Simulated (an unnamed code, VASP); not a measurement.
## Al4Cl: VASP beside the unnamed code

One calculation is typed for both programs; each brings its own data sets. How far apart do they land? The structure shown is the start of the unnamed-code relaxation below; VASP solves that cell, so the two are compared at the walk's first step.

Main program and level: unnamed code; plane waves, with VASP 6.6.1 beside it; PBE.

### Step 1. The starting structure

The cell holds 5 atoms: 4 Al and 1 Cl. Its edges and angles: a = 2.857 Å, b = 2.857 Å, c = 23.785 Å, α = 90.0°, β = 90.0°, γ = 60.0°. It derives from Al. Vacuum lies along c.

### Step 2. The unnamed code: relaxation, PBE

The unnamed code runs on its PAW soft_1 files.

The two programs are compared at the cell with which this relaxation starts, whose forces are those of its first step.

The input, input.yaml:

```yaml
crystal:
  lattice:
    - [2.8573139551, 0.0, 0.0]
    - [1.4286619786, 2.4745030397, 0.0]
    - [0.0, 0.0, 23.7849174565]
  atoms:
    - { symbol: Al, position: [0.0, 0.0, 0.315393] }
    - { symbol: Al, position: [0.333333, 0.333333, 0.413479] }
    - { symbol: Al, position: [0.666667, 0.666667, 0.511566] }
    - { symbol: Al, position: [0.0, 0.0, 0.609653] }
    - { symbol: Cl, position: [0.333333, 0.333333, 0.684607] }
  periodic: [true, true, false]
kpoints:
  mp_grid: { grid: [12, 12, 1] }
hamiltonian:
  xc: pbe
  pseudopotentials: { kind: paw, paw: { folder: soft_1 } }
scf:
  occupations: { method: methfessel_paxton, width: 0.15 }
output:
  forces: true
  eigenvalues: true
relax:
  adjacent_minimum: "off"
  f_tol: 0.003
  max_steps: 120
  constraints: [{ sites: [0, 1] }]
```

Command:

```sh
dft run input.yaml --threads 8 --pin off --max-ram 20480MiB --backend cpu --events-out ev --progress --plain --runs-dir out
```

Numbers of over 12 decimals in the logs are rounded to 6 here.

The log of the run:

```text
Warning: crystal.periodic: the lattice vector that does not repeat stood 0.000° off the slab's normal, 23.785 Å along it as the deck builds it. The run solves the slab on a vector along the normal, 41.363 Å long, with every atom where it was (on the deck's vector they left 15.00 Å outside them, and the widest stretch free of ions among them is 2.33 Å). A fractional position that the run reports is one of the run's ce [...]
[...]
SCF iter   4: F=—  HF=-3229.573703 eV  |F-HF|=—  |Δ(HF+E_count)|=   1.07e-4  S|Δr|=    0.00e0  Δρ=4.56e-5  dr2=4.15e-5  ethr=5.28e-6  ⟨swp⟩=2.8  Hψ=442  notcnv=0  defer=12
SCF iter   5: F=—  HF=-3229.573764 eV  |F-HF|=—  |Δ(HF+E_count)|=   6.05e-5  S|Δr|=    0.00e0  Δρ=1.32e-5  dr2=1.50e-6  ethr=2.18e-7  ⟨swp⟩=3.0  Hψ=518  notcnv=0  defer=12
iter 6 did not close the SCF: its close was put off until two iterations running show no level that it waits for move by more than its bar (scf_convergence_deferred on its scf_iter line)
SCF iter   6: F=-3229.573764 eV  HF=-3229.573764 eV  |F-HF|=1.65e-7  |Δ(HF+E_count)|=   6.20e-7  S|Δr|=    0.00e0  Δρ=3.84e-6  dr2=1.10e-7  ethr=2.70e-9  ⟨swp⟩=15.1  Hψ=2283  notcnv=0
iter 7 did not close the SCF: its close was put off until two iterations running show no level that it waits for move by more than its bar (scf_convergence_deferred on its scf_iter line)
SCF iter   7: F=-3229.573764 eV  HF=-3229.573764 eV  |F-HF|=1.15e-8  |Δ(HF+E_count)|=   2.10e-7  S|Δr|=    0.00e0  Δρ=1.16e-6  dr2=2.19e-8  ethr=5.81e-10  ⟨swp⟩=5.9  Hψ=1261  notcnv=0
iter 8 did not close the SCF: its close was put off until two iterations running show no level that it waits for move by more than its bar (scf_convergence_deferred on its scf_iter line)
SCF iter   8: F=-3229.573765 eV  HF=-3229.573765 eV  |F-HF|=5.00e-9  |Δ(HF+E_count)|=   2.39e-8  S|Δr|=    0.00e0  Δρ=2.91e-7  dr2=1.22e-9  ethr=1.15e-10  ⟨swp⟩=5.0  Hψ=1134  notcnv=0
SCF iter   9: F=-3229.573765 eV  HF=-3229.573765 eV  |F-HF|=1.47e-9  |Δ(HF+E_count)|=   4.31e-9  S|Δr|=    0.00e0  Δρ=9.42e-8  dr2=9.67e-11  ethr=6.40e-12  ⟨swp⟩=3.0  Hψ=854  notcnv=0
SCF 3 converged in 9 iterations: F = -3229.573765 eV  dr2 = 9.67e-11
relax step   3: F+E_penalty+E_count = -3229.57376451 eV  Δ(F+E_penalty+E_count) = -7.076e-4 eV  max|allowed force component| = 5.626e-3 eV/Å  Δτ_max = 0.0201 Å  (9 SCF iters, dr2 threshold 5.12e-7 eV, accepted)
[...]
relax step   4: F+E_penalty+E_count = -3229.57387306 eV  Δ(F+E_penalty+E_count) = -1.085e-4 eV  max|allowed force component| = 1.313e-2 eV/Å  Δτ_max = 0.0143 Å  (9 SCF iters, accepted)
[...]
relax step   5: F+E_penalty+E_count = -3229.57389661 eV  Δ(F+E_penalty+E_count) = -2.355e-5 eV  max|allowed force component| = 7.776e-4 eV/Å  Δτ_max = 0.0067 Å  (9 SCF iters, accepted)
SCF converged after 9 iterations
Stability not checked: this state was not tested for a lower state beside it, because cold or Methfessel-Paxton smearing, or corrected tetrahedra, fill the levels in a way that the test cannot read (fill_not_monotonic; see scf.lower_state_search)
Free energy (F): -3229.573897 eV
Harris-Foulkes:  -3229.573897 eV  (|F-HF|=1.73e-10)
Internal energy: -3229.567679 eV  (E = F + TS)
E sigma→0 (E₀):  -3229.572342 eV
Entropy (-TS):   -0.006217 eV (-1.243 meV/atom)
Fermi energy:    -4.206223 eV
--- Per-component energies (eV) ---
  E_band       = -192.416494
  E_kinetic    = 247.850451
  E_local      = -30670.144854  (includes V_loc(G=0)·N_el)
  E_nonlocal   = 71.553348
  E_hartree    = 15205.091258
  E_xc         = -259.589946
  E_vxc        = -235.050666  (∫ρ·V_xc dr)
  E_paw        = -2536.689534  (= ΣΔE_a)
  E_vpaw       = -16.807253  (= ΣTr[D̂ρ^β])
  E_aug_tail   = 0.000097  (compensation charges beyond the density's cutoff)
  E_ewald      = 14712.361502
  E_smearing   = -0.006217  (= −TS)
  E_closure    = -0.000000  (closes the sum)
  Σ components = -3229.573897   (vs F -3229.573897, Δ=0.00e0)
--- Forces (eV/Å), atoms counted from 1 ---
  atom   1  Al    -0.00000000     0.00000000    -0.02883288
  atom   2  Al     0.00000000     0.00000000     0.03024520
  atom   3  Al     0.00000000     0.00000000    -0.00027201
  atom   4  Al    -0.00000000     0.00000000    -0.00077758
  atom   5  Cl     0.00000000    -0.00000000    -0.00036210
  max |Σ_I F_I| component: 6.30e-7 eV/Å
--- Band table (eV; the first three rows and the last of 19) ---
  k-point 0: bands = ["-22.9352", "-15.0415", "-14.1807", "-12.7301", "-10.9660", "-8.6161", "-5.7702", "-5.6921", "-5.6921", "-2.8289", "-0.7555 (-0.7565°)", "-0.2165 (-0.2323°)", "0.4310", "0.7697", "1.4226"]
  k-point 1: bands = ["-22.8229", "-14.8785", "-14.0216", "-12.5798", "-10.8201", "-8.4714", "-6.3508", "-5.8337", "-5.6037", "-2.6749", "-0.5888 (-0.5898°)", "-0.0628 (-0.0771°)", "0.5966", "0.9283", "1.5786"]
  k-point 2: bands = ["-22.4964", "-14.3926", "-13.5486", "-12.1350", "-10.3871", "-8.0866", "-7.7707", "-6.1907", "-5.1817", "-2.2525", "-0.1337 (-0.1344°)", "0.3583 (0.3500°)", "0.9399", "1.1378", "1.3634"]
  k-point 18: bands = ["-20.2619", "-11.5441", "-11.1728", "-9.7212", "-7.2027", "-7.0704", "-6.9723", "-6.2628", "-6.1667", "-6.0885", "-4.6938", "-3.8239", "-3.5741", "-1.9185", "-1.8665"]
  ° read free of the cell's end (the report's vacuum.weakly_bound_levels)
--- Relaxed structure (5 steps of the walk, 5 accepted, 0 SCFs on fresh bases) ---
  F+E_penalty+E_count = -3229.57389661 eV   max|allowed force component| = 7.776e-4 eV/Å
  cell:  # Å, volume = 292.4575 Å³
    - [2.857312, -2.887357563674125e-6, 0.0]
    - [1.428658, 2.474503, 0.0]
    - [0.0, 0.0, 41.363449]
  atoms:
    - { symbol: Al, position: [5.329072053447968e-17, 2.59052056725723e-17, 0.181358] }
    - { symbol: Al, position: [0.333333, 0.333333, 0.237760] }
    - { symbol: Al, position: [0.666667, 0.666667, 0.294745] }
    - { symbol: Al, position: [5.245245206713056e-17, 2.590520469444437e-17, 0.349000] }
    - { symbol: Cl, position: [0.333333, 0.333333, 0.391623] }
```

The job ended after 16 s (8 threads of Arm Neoverse N1, shared host; peak memory 0.67 GiB).

Reading the cycles: dr2 is the Hartree energy of the density residual (eV), the measure of convergence; HF is the Harris–Foulkes estimate of the energy, which meets the free energy F at convergence.

### Step 3. VASP: single point, PBE, start cell, pair 1

The same cell, functional, mesh and smearing now go to VASP, with its own data sets.

Lines of VASP's logs that name or quote its potential files are left out.

The input, INCAR:

```
SYSTEM = Al4Cl
PREC = Accurate
ENCUT = 400
EDIFF = 1E-06
NELM = 120
ISMEAR = 1
SIGMA = 0.15
LREAL = .FALSE.
ALGO = Normal
GGA = PE
NBANDS = 15
LORBIT = 11
LWAVE = .FALSE.
LCHARG = .FALSE.
ISIF = 2
LDIPOL = .TRUE.
IDIPOL = 3
DIPOL = 0.5 0.5 0.509
LVHAR = .TRUE.
LASPH = .TRUE.
GGA_COMPAT = .FALSE.
NELMDL = -8
KPAR = 4
```

The input, POSCAR:

```
Al4Cl
1.0
    2.8573139551      0.0000000000      0.0000000000
    1.4286619786      2.4745030397      0.0000000000
    0.0000000000      0.0000000000     23.7849174565
Al Cl
4 1
Direct
    0.9999996966      0.9999994559      0.3153929802
    0.3333330299      0.3333327892      0.4134790048
    0.6666663632      0.6666661225      0.5115659965
    0.9999996966      0.9999994559      0.6096529881
    0.3333330299      0.3333327892      0.6846070006
```

The input, KPOINTS:

```
Automatic mesh
0
Gamma
12 12 1
0 0 0
```

Potentials, in the order of the species: Al and Cl (PBE family, release 64).

Command:

```sh
mpirun -np 4 vasp_std
```

The log of the run:

```text
[banner, memory and clock lines left out]
running    4 mpi-ranks, on    1 nodes
 distrk:  each k-point on    1 cores,    4 groups
 distr:  one band on    1 cores,    1 groups

 POSCAR found type information on POSCAR AlCl
 POSCAR found :  2 types and       5 ions
 LDA part: xc-table for (Slater+PW92), standard interpolation
 POSCAR, INCAR and KPOINTS ok, starting setup
 FFT: planning ... GRIDC
 FFT: planning ... GRID_SOFT
 FFT: planning ... GRID
 WAVECAR not read
 entering main loop
       N       E                     dE             d eps       ncg     rms          rms(c)
DAV:   1     0.793327709704E+02    0.79333E+02   -0.56920E+03   570   0.757E+02
DAV:   2    -0.820602730593E+01   -0.87539E+02   -0.82609E+02   859   0.149E+02
DAV:   3    -0.171770465281E+02   -0.89710E+01   -0.84786E+01   703   0.501E+01
DAV:   4    -0.174963719483E+02   -0.31933E+00   -0.31807E+00   851   0.108E+01
DAV:   5    -0.175052300376E+02   -0.88581E-02   -0.88570E-02   798   0.177E+00
DAV:   6    -0.175056838071E+02   -0.45377E-03   -0.45377E-03   973   0.368E-01
DAV:   7    -0.175056934757E+02   -0.96686E-05   -0.96686E-05   876   0.390E-02
DAV:   8    -0.175056939557E+02   -0.48003E-06   -0.47997E-06   802   0.683E-03    0.922E+00
DAV:   9    -0.169932645687E+02    0.51243E+00   -0.21987E+00   704   0.715E+00    0.531E+00
DAV:  10    -0.172810189963E+02   -0.28775E+00   -0.42671E+00   724   0.788E+00    0.251E+00
DAV:  11    -0.175100295440E+02   -0.22901E+00   -0.15566E+01   807   0.123E+01    0.200E+00
DAV:  12    -0.168676471000E+02    0.64238E+00   -0.42281E+00   876   0.827E+00    0.404E-01
DAV:  13    -0.168681177363E+02   -0.47064E-03   -0.56266E-02   691   0.144E+00    0.337E-01
DAV:  14    -0.168679001905E+02    0.21755E-03   -0.67386E-03   838   0.491E-01    0.197E-01
[...]
DAV:  21    -0.168672001027E+02   -0.32726E-04   -0.19975E-05   782   0.229E-02    0.710E-03
DAV:  22    -0.168672287610E+02   -0.28658E-04   -0.89879E-06   697   0.130E-02    0.438E-03
DAV:  23    -0.168672389929E+02   -0.10232E-04   -0.21469E-06   525   0.630E-03    0.318E-03
DAV:  24    -0.168672684426E+02   -0.29450E-04   -0.16426E-06   469   0.498E-03    0.186E-03
DAV:  25    -0.168672779554E+02   -0.95127E-05   -0.38588E-07   490   0.246E-03    0.172E-03
DAV:  26    -0.168672860636E+02   -0.81083E-05   -0.73484E-07   483   0.289E-03    0.111E-03
DAV:  27    -0.168672884432E+02   -0.23796E-05   -0.23689E-07   467   0.195E-03    0.633E-04
DAV:  28    -0.168672889075E+02   -0.46428E-06   -0.45361E-08   453   0.132E-03
   1 F= -.16867289E+02 E0= -.16864854E+02  d E =-.730495E-02
```

From OUTCAR (step 3):

```text
ion  position               nearest neighbor table
   1  1.000  1.000  0.315-   2 2.86   2 2.86   2 2.86
   2  0.333  0.333  0.413-   1 2.86   1 2.86   1 2.86   3 2.86   3 2.86   3 2.86
   3  0.667  0.667  0.512-   4 2.86   2 2.86   4 2.86   2 2.86   4 2.86   2 2.86
   4  1.000  1.000  0.610-   5 2.43   5 2.43   5 2.43   3 2.86   3 2.86   3 2.86
   5  0.333  0.333  0.685-   4 2.43   4 2.43   4 2.43

  LATTYP: Found a hexagonal cell.
 ALAT       =     2.8573134834
 C/A-ratio  =     8.3242239938

 Subroutine GETGRP returns: Found  6 space group operations
 (whereof  6 operations were pure point group operations)

The static configuration has the point symmetry C_3v.

 Found     19 irreducible k-points:

   k-points           NKPTS =     19   k-points in BZ     NKDIM =     19   number of bands    NBANDS=     15

   dimension x,y,z NGX =    20 NGY =   20 NGZ =  160
   dimension x,y,z NGXF=    40 NGYF=   40 NGZF=  320

   ENCUT  =  400.0 eV  29.40 Ry    5.42 a.u.   4.66  4.66 38.79*2*pi/ulx,y,z

   NELECT =      19.0000    total number of electrons

 k-points in reciprocal lattice and weights: Automatic mesh
   0.00000000  0.00000000  0.00000000       0.007
   0.08333333  0.00000000  0.00000000       0.042
   0.16666667  0.00000000  0.00000000       0.042
   0.25000000  0.00000000  0.00000000       0.042
   0.33333333  0.00000000  0.00000000       0.042
   0.41666667 -0.00000000  0.00000000       0.042
   0.50000000  0.00000000  0.00000000       0.021
   0.16666667  0.08333333  0.00000000       0.042
   0.25000000  0.08333333  0.00000000       0.083
[...]
-0.41666667  0.25000000  0.00000000       0.083
  -0.33333333  0.33333333  0.00000000       0.014

 dipolmoment           0.000000      0.000000      0.008065 electrons x Angstroem

 average (electrostatic) potential at core
       1 -78.9617       2 -78.8930       3 -78.9225       4 -79.5996       5 -95.1015

 E-fermi :   1.6332

 k-point     1 :       0.0000    0.0000    0.0000
  band No.  band energies     occupation
    ...
      5      -5.0563      2.00000
      6      -2.7775      2.00000
      7      -0.0034      2.00000
      8       0.3703      2.00000
      9       0.3703      2.00000
     10       2.9553     -0.00000
     11       5.1031      0.00000
     12       5.8303      0.00000
     13       6.2737      0.00000
     14       7.6615      0.00000
    ...

 k-point     2 :       0.0833    0.0000    0.0000
  band No.  band energies     occupation
    ...
      5      -4.9098      2.00000
      6      -2.6327      2.00000
      7      -0.2987      2.00000
      8       0.1746      2.00000
      9       0.2293      2.00000
     10       3.1096     -0.00000
     11       5.2707      0.00000
     12       5.9801      0.00000
     13       6.4396      0.00000
     14       7.7855      0.00000
    ...

 k-point     3 :       0.1667    0.0000    0.0000
  band No.  band energies     occupation
    ...
      5      -4.4751      2.00000
      6      -2.2224      2.00000
      7      -1.7321      2.00000
      8      -0.1264      2.00000
      9       0.5870      2.00000
     10       3.5345     -0.00000
     11       5.7316      0.00000
     12       6.3833      0.00000
     13       6.7998      0.00000
     14       7.0909      0.00000
    ...

  Total        4.9475076      4.9474939     -0.4205658      0.0000100      0.0000000      0.0000000
  in kB       47.1356447     47.1355139     -4.0067930      0.0000953      0.0000000      0.0000000
  external PRESSURE =      30.0881219 kB  Pullay stress =       0.0000000 kB

  energy-cutoff  :      400.00
  volume of cell :      168.17
      direct lattice vectors                 reciprocal lattice vectors
     2.857313955  0.000000000  0.000000000     0.349979042 -0.202061482  0.000000000
     1.428661979  2.474503040  0.000000000     0.000000000  0.404121548  0.000000000
     0.000000000  0.000000000 23.784917457     0.000000000  0.000000000  0.042043451

 POSITION                                       TOTAL-FORCE (eV/Angst)
 -----------------------------------------------------------------------------------
      4.28597      2.47450      7.50160        -0.000000     -0.000000     -0.035784
      1.42866      0.82483      9.83456        -0.000000     -0.000000     -0.062119
      2.85732      1.64967     12.16756        -0.000000     -0.000000      0.266836
      4.28597      2.47450     14.50055        -0.000000     -0.000000      0.007433
      1.42866      0.82483     16.28332         0.000000      0.000000     -0.176366
 -----------------------------------------------------------------------------------
    total drift:                                0.001327      0.001089     -0.000086

  FREE ENERGIE OF THE ION-ELECTRON SYSTEM (eV)
  ---------------------------------------------------
  free  energy   TOTEN  =       -16.8672889075 eV

  energy  without entropy=      -16.8599839570  energy(sigma->0) =      -16.86485392

 vacuum level on the upper side and lower side of the slab         6.034         5.828

 total charge
# of ion       s       p       d       tot
------------------------------------------
    1        0.451   0.307   0.000   0.759
    2        0.434   0.336   0.000   0.770
    3        0.429   0.335   0.000   0.764
    4        0.413   0.322   0.000   0.735
    5        1.623   3.559   0.000   5.183
--------------------------------------------------
tot          3.350   4.860   0.000   8.210

[... 3 further parts left out ...]
```

The run ends at a pressure of 3.01 GPa, with forces up to 0.27 eV/Å.

### Step 4. Differences

Known differences besides the potentials themselves: the unnamed code cuts the interaction across the vacuum, VASP repeats the sheet with a dipole correction (LDIPOL); the unnamed code takes its cutoff from its data sets, VASP runs at 400 eV. Total energies have different zeros and are not compared.

Forces (eV/Å; atoms numbered as in POSCAR):

| atom | unnamed code x, y, z | VASP x, y, z |
| --- | --- | --- |
| Al1 | 0.000, 0.000, -0.036 | 0.000, 0.000, -0.036 |
| Al2 | 0.000, 0.000, -0.061 | 0.000, 0.000, -0.062 |
| Al3 | 0.000, 0.000, 0.268 | 0.000, 0.000, 0.267 |
| Al4 | 0.000, 0.000, -0.001 | 0.000, 0.000, 0.007 |
| Cl5 | 0.000, 0.000, -0.169 | 0.000, 0.000, -0.176 |

The forces differ by 3.0 meV/Å r.m.s., which is 3.5 % of the r.m.s. force of 0.085 eV/Å (both taken over all components). Where the cell holds vacuum, a pressure given here is an average over it and none of the material.

### Step 5. The unnamed code: relaxation, PBE

The two programs are compared at the cell with which this relaxation starts, whose forces are those of its first step. This pair takes another composition, Al8Cl, with 9 atoms.

The structure compared here is the start of the unnamed-code relaxation; VASP solves that cell, so the two are compared at the walk's first step.

The input, input.yaml:

```yaml
crystal:
  lattice:
    - [5.7146279101, 0.0, 0.0]
    - [1.4286619786, 2.4745030397, 0.0]
    - [0.0, 0.0, 23.7849174565]
  atoms:
    - { symbol: Al, position: [0.0, 0.0, 0.315393] }
    - { symbol: Al, position: [0.5, 0.0, 0.315393] }
    - { symbol: Al, position: [0.166667, 0.333333, 0.413479] }
    - { symbol: Al, position: [0.666667, 0.333333, 0.413479] }
    - { symbol: Al, position: [0.833333, 0.666667, 0.511566] }
    - { symbol: Al, position: [0.333333, 0.666667, 0.511566] }
    - { symbol: Al, position: [0.0, 0.0, 0.609653] }
    - { symbol: Al, position: [0.5, 0.0, 0.609653] }
    - { symbol: Cl, position: [0.166667, 0.333333, 0.684607] }
  periodic: [true, true, false]
kpoints:
  mp_grid: { grid: [6, 12, 1] }
hamiltonian:
  xc: pbe
  pseudopotentials: { kind: paw, paw: { folder: soft_1 } }
scf:
  occupations: { method: methfessel_paxton, width: 0.15 }
output:
  forces: true
  eigenvalues: true
relax:
  adjacent_minimum: "off"
  f_tol: 0.003
  max_steps: 120
  constraints: [{ sites: [0, 1, 2, 3] }]
```

Command:

```sh
dft run input.yaml --threads 8 --pin off --max-ram 20480MiB --backend cpu --events-out ev --progress --plain --runs-dir out
```

The log of the run:

```text
[...]
Warning: crystal.lattice, of which some number shows no typed digit to judge by, misses the space group found at crystal.symmetry.tolerance 1.0e-5 by more than rounding, which is why this is a warning: the operation that it misses by the most changes a squared length by the fraction 4.42e-6, and from 1e-6 on that is taken for a strain and not for rounding. The run uses the lattice that is a stretch of the typed one,  [...]
[...]
atoms:
    - { symbol: Al, position: [0.0, 0.0, 0.181358] }
    - { symbol: Al, position: [0.5, 0.0, 0.181358] }
    - { symbol: Al, position: [0.166667, 0.333333, 0.237760] }
    - { symbol: Al, position: [0.666667, 0.333333, 0.237760] }
    - { symbol: Al, position: [0.837869, 0.662131, 0.292642] }
    - { symbol: Al, position: [0.327328, 0.672672, 0.294282] }
    - { symbol: Al, position: [-0.011821, 0.011821, 0.350625] }
    - { symbol: Al, position: [0.505820, -0.00582007, 0.348134] }
    - { symbol: Cl, position: [0.175105, 0.324895, 0.395796] }
[key lines of the parts left out:]
SCF converged after 6 iterations
Free energy (F): -5379.445021 eV
Fermi energy:    -4.255861 eV
```

It took 54 s on 8 threads of Arm Neoverse N1, shared host; peak memory 1.3 GiB.

(Continued in part 2 of 2.)

[Lines on the potential files, build, host, timing and source positions are cut from VASP's logs without a mark.]

[Logs are printed without paths, hosts, clocks, repeated set-up lines and the standing remarks that a program may print on its own settings, such as how far it seeks lower states.]

[Hosts, paths, dates, database ids (printed as entryN), source tags and the programs' standing remarks are cut or masked in the printed files.]

[VASP runs that did not converge can be left out without a line of their own.]
